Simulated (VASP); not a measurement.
# A VASP study of SbAs (LDA): structure first, properties next, part 2 of 4

What structure does SbAs take at this level, and what are its properties? The start is a computed cell from the Materials Project.

VASP 6.6.1; LDA; plane waves and PAW (Sb, As).

Still holding for the runs below: The k-mesh is coarse for a metal.

So far. Step 2 (Relaxing cell and atoms (LDA)): It ends with a largest force of 0.004 eV/Å and a pressure of 0.00 GPa. Step 3 (Second relaxation): It ends with a largest force of 0.003 eV/Å and a pressure of -0.01 GPa. The volume moved by under 0.01 %: the run met its threshold at the first step.

## (4) Density, ELF and potential (LDA)

A single point on the relaxed cell gives a clean self-consistent state, with density, ELF and potential written out.

File INCAR:

```
SYSTEM = SbAs
PREC = Accurate
ENCUT = 400
EDIFF = 1E-06
NELM = 100
ISMEAR = 0
SIGMA = 0.05
LREAL = .FALSE.
ALGO = Normal
GGA = CA
NBANDS = 11
LORBIT = 11
LWAVE = .FALSE.
LCHARG = .TRUE.
ISIF = 2
LELF = .TRUE.
LVHAR = .TRUE.
```

File POSCAR:

```
SbAs
1.0
    2.0154537534      1.1636227671      3.5101076447
   -2.0154537534      1.1636227671      3.5101076447
    0.0000000000     -2.3272455341      3.5101076447
Sb As
1 1
Direct
    0.2330207327      0.2330207327      0.2330207327
    0.7669772673      0.7669772673      0.7669772673
```

File KPOINTS:

```
Automatic mesh
0
Gamma
6 6 6
0 0 0
```

The projector-augmented-wave data sets are Sb and As (LDA family, release 64).

Command:

```
> mpirun -np 2 vasp_std
```

What it wrote:

```text
[banner, memory and clock lines left out]
running    2 mpi-ranks, on    1 nodes
 distrk:  each k-point on    2 cores,    1 groups
 distr:  one band on    1 cores,    2 groups

 POSCAR found type information on POSCAR SbAs
 POSCAR found :  2 types and       2 ions
 LDA part: xc-table for (Slater(with rela. corr.)+CA(PZ))
 , standard interpolation
|                                                                             |
|           W    W    AA    RRRRR   N    N  II  N    N   GGGG   !!!           |
|           W    W   A  A   R    R  NN   N  II  NN   N  G    G  !!!           |
|           W    W  A    A  R    R  N N  N  II  N N  N  G       !!!           |
|           W WW W  AAAAAA  RRRRR   N  N N  II  N  N N  G  GGG   !            |
|           WW  WW  A    A  R   R   N   NN  II  N   NN  G    G                |
|           W    W  A    A  R    R  N    N  II  N    N   GGGG   !!!           |
|                                                                             |
|     The number of bands has been changed from the values supplied in        |
|     The orbitals not found in the WAVECAR file will be initialized with     |
|     random numbers, which is usually adequate. For correlated               |
|     calculations, however, you should redo the groundstate calculation.     |
|     I found NBANDS = 11. Now, NBANDS = 12.                                  |
|                                                                             |

 POSCAR, INCAR and KPOINTS ok, starting setup
 FFT: planning ... GRIDC
 FFT: planning ... GRID_SOFT
 FFT: planning ... GRID
 WAVECAR not read
 entering main loop
       N       E                     dE             d eps       ncg     rms          rms(c)
DAV:   1     0.279835351683E+02    0.27984E+02   -0.33031E+03   768   0.548E+02
DAV:   2    -0.859039656299E+01   -0.36574E+02   -0.35092E+02  1064   0.101E+02
DAV:   3    -0.103332975733E+02   -0.17429E+01   -0.17348E+01   932   0.246E+01
DAV:   4    -0.103460962960E+02   -0.12799E-01   -0.12798E-01   900   0.256E+00
DAV:   5    -0.103462168793E+02   -0.12058E-03   -0.12058E-03   936   0.260E-01    0.346E+00
DAV:   6    -0.102701970756E+02    0.76020E-01   -0.23601E-01   832   0.158E+00    0.211E+00
DAV:   7    -0.102613355268E+02    0.88615E-02   -0.31634E-02   948   0.816E-01    0.710E-01
DAV:   8    -0.102593070188E+02    0.20285E-02   -0.37858E-03   840   0.279E-01    0.877E-02
DAV:   9    -0.102592531918E+02    0.53827E-04   -0.57432E-04   928   0.121E-01    0.473E-02
DAV:  10    -0.102592537835E+02   -0.59171E-06   -0.24557E-05   912   0.301E-02    0.238E-02
DAV:  11    -0.102592533091E+02    0.47440E-06   -0.13627E-05   896   0.132E-02    0.389E-03
DAV:  12    -0.102592532544E+02    0.54735E-07   -0.10398E-06   504   0.577E-03
   1 F= -.10259253E+02 E0= -.10258861E+02  d E =-.783597E-03
```

The job ended after 9.4 s (2 MPI ranks of Intel Xeon Platinum 8488C (Sapphire Rapids), shared host; peak memory 0.24 GiB).

From OUTCAR (step 4):

```text
The static configuration has the point symmetry C_3v.

 Found     32 irreducible k-points:

   k-points           NKPTS =     32   k-points in BZ     NKDIM =     32   number of bands    NBANDS=     12

   NELECT =      10.0000    total number of electrons

 E-fermi :   6.9525

 k-point     2 :       0.1667    0.0000    0.0000
  band No.  band energies     occupation
      1      -6.7861      2.00000
      2       0.4656      2.00000
      3       4.7203      2.00000
      4       4.8664      2.00000
      5       5.4225      2.00000
      6       8.9486      0.00000
      7       9.2324      0.00000
      8       9.2888      0.00000
      9      11.9560      0.00000
     10      12.5857      0.00000
    ...

 k-point     4 :       0.5000   -0.0000    0.0000
  band No.  band energies     occupation
    ...
      2      -3.3142      2.00000
      3       4.7519      2.00000
      4       4.8809      2.00000
      5       6.4338      2.00000
      6       6.7569      2.00000
      7       7.3928      0.00000
      8       7.5755      0.00000
      9      15.1487      0.00000
     10      16.1052      0.00000
     11      16.8627      0.00000
    ...

  Total        0.0003914      0.0003914     -0.0058658      0.0000000     -0.0000000      0.0000000
  in kB        0.0126961      0.0126961     -0.1902739      0.0000000     -0.0000000      0.0000000
  external PRESSURE =      -0.0549605 kB  Pullay stress =       0.0000000 kB

 POSITION                                       TOTAL-FORCE (eV/Angst)
 -----------------------------------------------------------------------------------
      0.00000      0.00000      2.45378         0.000000      0.000000      0.003491
      0.00000      0.00000      8.07652         0.000000     -0.000000     -0.003491
 -----------------------------------------------------------------------------------
    total drift:                                0.000000     -0.000000      0.000227

  FREE ENERGIE OF THE ION-ELECTRON SYSTEM (eV)
  ---------------------------------------------------
  free  energy   TOTEN  =       -10.2592532544 eV

  energy  without entropy=      -10.2584696577  energy(sigma->0) =      -10.25886146

[... 12 parts as in an earlier step ...]

[... 1 further part left out ...]
```

This step gave:

```
SCF cycles : 12
bands      : 12
pressure   : -0.005496 GPa
```

Valence electrons inside each PAW sphere by angular momentum. Sphere charges, by row:

```
atom  s (e)  p (e)  d (e)  tot (e)
 Sb1  1.234  1.123  0.051    2.408
 As2  1.303  1.398  0.039     2.74
```

ELF in the ac plane of the conventional cell at fractional y = 0.000, with atoms of Sb and As within 0.2 Å of it. It is the smooth field of the valence electrons, not physical close to the nuclei.

Ten even steps from '_' (0.03) to '@' (0.88), each cell a mean:
```
______..::--======--..______
......::--++****++==--::....
++++++==++********++++==++++
%%%%####**++++++++****####%%
##%%%%%%**++----==++##%%%%%%
##%%@@%%##==....::++%%@@%%%%
@@@@@@%%**--..__..==##@@@@@@
@@@@%%**--::......::++##@@@@
##**==--::--======--::--++##
::......--++####**==::......
______::==**%%%%##**--..____
______::++##%%%%##**--..____
____..::++**%%%%##**==..____
____..::==**######**--..____
--::::::--++**##**==--::::::
%%##++--::--====------==**##
@@@@@@##==::......::++%%@@@@
%%%%@@%%**::..__..==##@@@@%%
**##@@%%**==::..::++%%@@%%##
##%%%%%%**++======++##%%%%%%
####********************####
------==++**####**++==------
____..::--++******==--....__
______..::--======--..______
```
Columns run along a (4.0 Å), rows up along c (10.5 Å), edges of the conventional cell, whose origin can differ from the input's. Atoms in or near the plane, at fractional coordinates: Sb at (0.00, 0.77), As at (0.00, 0.23).

Electrostatic potential energy in the ac plane of the conventional cell at fractional y = 0.000, with atoms of Sb and As within 0.2 Å of it. With pseudopotentials it is smooth inside the atoms' cores, unlike the true potential.

Values in eV, 24 rows by 14 columns, each cell a mean:
```
  3   3   3   3   2   1   0   0   1   1   2   3   3   3
  2   2   2   2   1   0  -1  -2  -1   0   2   2   2   2
 -4  -3  -1   0   0  -1  -2  -3  -2   0   0   0  -2  -4
-40 -31 -16  -5  -1   0  -1  -1   0   0  -2  -8 -22 -36
-67 -66 -51 -18  -4   0   1   1   1  -1  -7 -32 -60 -67
-67 -67 -62 -27  -5   0   2   2   1  -1 -10 -44 -66 -67
-67 -63 -45 -14  -3   1   2   3   2   0  -5 -27 -55 -66
-28 -20  -9  -3   0   2   2   2   2   1  -1  -5 -14 -24
 -2  -1   0   1   2   1   1   1   1   1   1   1   0  -1
  3   3   2   2   1   0  -2  -2  -1   0   2   2   3   3
  3   3   3   2   1  -1  -3  -3  -2   0   1   2   3   3
  3   3   3   2   0  -1  -3  -3  -2  -1   1   2   3   3
  3   3   2   1  -1  -3  -4  -5  -4  -2   0   2   3   3
  3   3   2   1  -1  -3  -5  -5  -4  -2   0   2   3   3
  2   2   2   1   0  -2  -3  -3  -2  -1   1   2   2   2
 -2  -1   0   1   1   1   0   0   1   1   1   1  -1  -2
-31 -24 -11  -2   1   2   2   2   2   2   0  -5 -16 -28
-35 -45 -38 -11  -1   2   2   3   2   1  -3 -22 -44 -41
-23 -42 -43 -14  -2   1   2   2   2   0  -4 -27 -47 -34
-44 -40 -23  -6  -1   0  -1  -1   0  -1  -2 -11 -31 -43
-11  -8  -3  -1  -1  -2  -4  -4  -3  -2  -1  -2  -5 -10
  1   1   1   1  -1  -3  -5  -5  -4  -2   0   1   1   1
  3   3   3   2   0  -2  -3  -3  -3  -1   1   2   3   3
  3   3   3   2   2   1   0   0   0   1   2   3   3   3
```
Columns run along a (4.0 Å; values clipped at the 3rd and 97th percentile), rows up along c (10.5 Å), edges of the conventional cell, whose origin can differ from the input's. Atoms in or near the plane, at fractional coordinates: Sb at (0.00, 0.77), As at (0.00, 0.23).

Valence density in the ac plane of the conventional cell at fractional y = 0.000, with atoms of Sb and As within 0.2 Å of it. It is the smooth field of the valence electrons, not physical close to the nuclei.

Ten even steps from '0' (-0.28 e/Å³) to '9' (0.57 e/Å³), each cell a mean:
```
33344555544433
44444556554444
55555566655555
67766555556677
35776544556764
03676544456751
46775444446775
77654444445677
55544455444455
44444566554444
33445677654433
33445677765433
33445677655433
33445566654443
44444555554444
66554444444556
99865444445789
58985444456996
16986544457984
89976555556899
77665555556677
44455566555444
33444555554443
33344555544333
```
Columns run along a (4.0 Å), rows up along c (10.5 Å), edges of the conventional cell, whose origin can differ from the input's. Atoms in or near the plane, at fractional coordinates: Sb at (0.00, 0.77), As at (0.00, 0.23).

In this run the pressure is -0.01 GPa, small enough to go on.

## (5) Band structure (LDA)

The mesh alone shows little of the dispersion and can miss band extrema, so KPOINTS_OPT adds a path through the symmetry points after the self-consistent cycle.

File INCAR:

```
SYSTEM = SbAs
PREC = Accurate
ENCUT = 400
EDIFF = 1E-06
NELM = 100
ISMEAR = 0
SIGMA = 0.05
LREAL = .FALSE.
ALGO = Normal
GGA = CA
NBANDS = 17
LORBIT = 11
LWAVE = .FALSE.
LCHARG = .FALSE.
KPAR = 2
```

POSCAR is that of step 4.

KPOINTS is that of step 4.

File KPOINTS_OPT:

```
Line mode
16
Line-mode
Reciprocal
  0.00000000   0.00000000   0.00000000 GAMMA
  0.50000000   0.00000000   0.00000000 L

  0.50000000   0.00000000   0.00000000 L
  0.50000000   0.23993095  -0.23993095 B1

  0.76006905   0.50000000   0.23993095 B
  0.50000000   0.50000000   0.50000000 Z

  0.50000000   0.50000000   0.50000000 Z
  0.00000000   0.00000000   0.00000000 GAMMA

  0.00000000   0.00000000   0.00000000 GAMMA
  0.36996547   0.00000000  -0.36996547 X

  0.63003453   0.36996547   0.00000000 Q
  0.50000000   0.50000000   0.00000000 F

  0.50000000   0.50000000   0.00000000 F
  0.63003453   0.63003453   0.23993095 P1

  0.63003453   0.63003453   0.23993095 P1
  0.50000000   0.50000000   0.50000000 Z

  0.50000000   0.00000000   0.00000000 L
  0.76006905   0.36996547   0.36996547 P
```

Command:

```
> mpirun -np 2 vasp_std
```

What it wrote:

```text
[... set-up lines as in an earlier step ...]
 entering main loop
       N       E                     dE             d eps       ncg     rms          rms(c)
DAV:   1     0.242385827405E+02    0.24239E+02   -0.31490E+03  1088   0.388E+02
DAV:   2    -0.884826485215E+01   -0.33087E+02   -0.31627E+02  1459   0.816E+01
DAV:   3    -0.103365488260E+02   -0.14883E+01   -0.14826E+01  1313   0.174E+01
DAV:   4    -0.103461284369E+02   -0.95796E-02   -0.95785E-02  1371   0.173E+00
DAV:   5    -0.103462176408E+02   -0.89204E-04   -0.89201E-04  1332   0.165E-01    0.346E+00
DAV:   6    -0.102703639264E+02    0.75854E-01   -0.20995E-01  1199   0.112E+00    0.208E+00
DAV:   7    -0.102612702270E+02    0.90937E-02   -0.27565E-02  1397   0.575E-01    0.735E-01
DAV:   8    -0.102592832636E+02    0.19870E-02   -0.29947E-03  1206   0.197E-01    0.667E-02
DAV:   9    -0.102592532193E+02    0.30044E-04   -0.44574E-04  1183   0.800E-02    0.411E-02
DAV:  10    -0.102592535821E+02   -0.36277E-06   -0.19703E-05  1424   0.201E-02    0.202E-02
DAV:  11    -0.102592533106E+02    0.27150E-06   -0.88708E-06  1255   0.817E-03
   1 F= -.10259253E+02 E0= -.10258862E+02  d E =-.783597E-03
 Start KPOINTS_OPT (optional k-point list driver)
k-point batch [1-32\144]
       N       E                     dE             ncg
DAV:   1     0.156766413154E+04   -0.55097E+04     1088
DAV:   2     0.464506453060E+03   -0.11032E+04     1451
DAV:   3     0.413106046951E+03   -0.51400E+02     1283
DAV:   4     0.412790217898E+03   -0.31583E+00     1428
DAV:   5     0.412787525123E+03   -0.26928E-02     1337
DAV:   6     0.412787489077E+03   -0.36047E-04     1464
DAV:   7     0.412787488553E+03   -0.52395E-06     1088
[...]
k-point batch [129-144\144]
       N       E                     dE             ncg
DAV:   1     0.504299389843E+04   -0.40794E+04      544
DAV:   2     0.452286353684E+04   -0.52013E+03      750
DAV:   3     0.450151476454E+04   -0.21349E+02      645
DAV:   4     0.450137923483E+04   -0.13553E+00      680
DAV:   5     0.450137794039E+04   -0.12944E-02      659
DAV:   6     0.450137792123E+04   -0.19163E-04      711
DAV:   7     0.450137792092E+04   -0.30774E-06      507
```

The job ended after 33 s (2 MPI ranks; peak memory 0.32 GiB).

OUTCAR, selected parts (step 5):

```text
   k-points           NKPTS =     32   k-points in BZ     NKDIM =     32   number of bands    NBANDS=     17

   NELECT =      10.0000    total number of electrons

 E-fermi :   6.9523

 k-point     1 :       0.0000    0.0000    0.0000
  band No.  band energies     occupation
      1      -7.1219      2.00000
      2       1.7471      2.00000
      3       4.6972      2.00000
      4       4.9468      2.00000
      5       4.9468      2.00000
      6       9.2630      0.00000
      7      10.0318      0.00000
      8      10.0318      0.00000
      9      12.5986      0.00000
     10      12.5986      0.00000
    ...

  Total        0.0023622      0.0023622     -0.0038024      0.0000000     -0.0000000      0.0000000
  in kB        0.0766266      0.0766266     -0.1233406      0.0000000     -0.0000000      0.0000000
  external PRESSURE =       0.0099709 kB  Pullay stress =       0.0000000 kB

 POSITION                                       TOTAL-FORCE (eV/Angst)
 -----------------------------------------------------------------------------------
      0.00000      0.00000      2.45378         0.000000      0.000000      0.003414
      0.00000      0.00000      8.07652         0.000000     -0.000000     -0.003414
 -----------------------------------------------------------------------------------
    total drift:                                0.000000     -0.000000      0.000163

  FREE ENERGIE OF THE ION-ELECTRON SYSTEM (eV)
  ---------------------------------------------------
  free  energy   TOTEN  =       -10.2592533106 eV

  energy  without entropy=      -10.2584697138  energy(sigma->0) =      -10.25886151

[... 8 parts as in an earlier step ...]

[... 8 further parts left out ...]
```

Spin-orbit coupling is off here; with elements this heavy it splits and shifts levels by tenths of an eV or more.

This step gave:

| Item | Value |
| --- | --- |
| SCF cycles | 11 |
| bands | 17 |
| pressure | 9.97e-4 GPa |

The electronic bands at the labelled points (eV, zero at the Fermi level; # counts the bands kept):

```
          point      #1     #2     #3     #4     #5    #6    #7    #8
              Γ   -5.20  -2.25  -2.01  -2.01   2.31  3.08  3.08  5.65
0.53 of the way   -7.81  -2.22  -2.16  -1.17   1.29  1.46  1.57  5.53
              L  -10.27  -2.20  -2.07  -0.52  -0.20  0.44  0.62  8.20
0.47 of the way  -10.05  -4.50  -3.09  -1.61   0.38  2.84  3.67  6.85
             B1   -9.49  -5.57  -5.40  -0.82   0.81  4.87  4.89  6.72
      jump to B   -9.49  -5.57  -5.40  -0.82   0.81  4.87  4.89  6.72
0.53 of the way   -9.46  -4.45  -3.48  -0.40   0.28  3.27  4.07  6.39
              Z   -9.74  -1.56  -1.56  -0.69   0.25  0.25  1.33  7.61
0.53 of the way   -7.42  -1.89  -1.89  -1.09   1.65  1.65  1.92  5.49
              Γ   -5.20  -2.25  -2.01  -2.01   2.31  3.08  3.08  5.65
0.47 of the way   -7.79  -3.62  -1.53  -0.95   0.49  0.99  3.53  4.85
              X   -9.57  -5.92  -3.53  -3.21   3.07  3.40  4.62  6.11
      jump to Q   -9.57  -5.92  -3.53  -3.21   3.07  3.40  4.62  6.11
0.47 of the way   -8.89  -6.08  -3.96  -3.76   2.30  4.68  5.07  6.84
              F   -8.55  -6.02  -4.13  -4.05   1.57  5.40  6.02  7.17
0.47 of the way   -8.76  -6.08  -3.94  -3.79   1.86  4.82  5.66  6.95
             P1   -9.29  -5.97  -3.57  -2.99   2.59  3.51  5.09  6.26
0.47 of the way   -9.47  -4.61  -2.72  -1.74   1.92  2.12  4.33  6.05
              Z   -9.74  -1.56  -1.56  -0.69   0.25  0.25  1.33  7.61
      jump to L  -10.27  -2.20  -2.07  -0.52  -0.20  0.44  0.62  8.20
0.47 of the way  -10.02  -4.13  -2.78  -1.79   1.42  1.60  3.06  6.19
              P   -9.29  -5.97  -3.57  -2.99   2.59  3.51  5.09  6.26
```

Of the projections kept (Sb, As), the largest for each band there; the rest of the weight can lie on other orbitals:

```
point       #1       #2       #3       #4       #5       #6       #7       #8
    Γ  Sb 0.51  As 0.62  As 0.62  As 0.62  Sb 0.62  Sb 0.63  Sb 0.63  Sb 0.65
    L  Sb 0.82  As 0.61  As 0.65  Sb 0.55  Sb 0.60  Sb 0.53  Sb 0.62  As 0.59
   B1  Sb 0.86  As 0.51  As 0.51  As 0.57  Sb 0.59  As 0.64  As 0.64  Sb 0.63
    B  Sb 0.86  As 0.51  As 0.51  As 0.57  Sb 0.59  As 0.64  As 0.64  Sb 0.63
    Z  Sb 0.65  As 0.69  As 0.69  Sb 0.53  Sb 0.71  Sb 0.71  As 0.52  As 0.54
    Γ  Sb 0.51  As 0.62  As 0.62  As 0.62  Sb 0.62  Sb 0.63  Sb 0.63  Sb 0.65
```

The electronic bands as a text plot (rows in eV, shown from -8.0 to 5.7 only; labels by their first letter):

```
    5.4 |*****                   *** ***   *  *  *******       *
    4.8 |  *         *****             **** **  **             **
    4.2 |           *    **                *   **   *   *
    3.7 |                 **              *    *     *   *    *
    3.1 |*         **               ******    **      *         *
    2.5 |***      **       **      *****      * *    ***       **
    2.0 |  **                    ***   **    *   *  *   * *  **
    1.4 |   ***   *         ******       *  **    **     * * *
    0.8 |     ****   *****      *        ***              * **
    0.3 |      ******     ******          **              ***
   -0.3 |       **      ******                            **
   -0.9 |     **      **      ****       **                 *
   -1.5 |  ***    ****       ***  **   *****             * * *
   -2.0 |**********          *  *********  ***          * *** *
   -2.6 |        * *        *          **   **        ***** ** **
   -3.2 |         *        **            *    **     ***     ***
   -3.7 |           *     *               *    *** ***   *      *
   -4.3 |          * *   * *               *     ***          *
   -4.9 |           * * * *                 *           *
   -5.4 |*           *****          ***      *         *       *
   -6.0 | *                        *   *      *********         *
   -6.6 |  *                            *
   -7.1 |   *                     *      *
   -7.7 |    *                   *        *
         Γ      L     B|B     Z      Γ        X|Q F  P    Z|L   P
```

There is no gap at this level.

(Part 2 of 4 ends here.)

[Lines on the potential files, build, host, timing and source positions are cut from VASP's logs without a mark.]

[Logs are printed without paths, hosts, clocks, repeated set-up lines and the standing remarks that a program may print on its own settings, such as how far it seeks lower states.]

[Hosts, paths, dates, database ids (printed as entryN), source tags and the programs' standing remarks are cut or masked in the printed files.]

[A measured line is paired with the nearest computed mode of its activity, which favours agreement.]

[In band tables of VASP the shares of atoms and orbitals are scaled to a sum of 1 inside the atoms' spheres.]
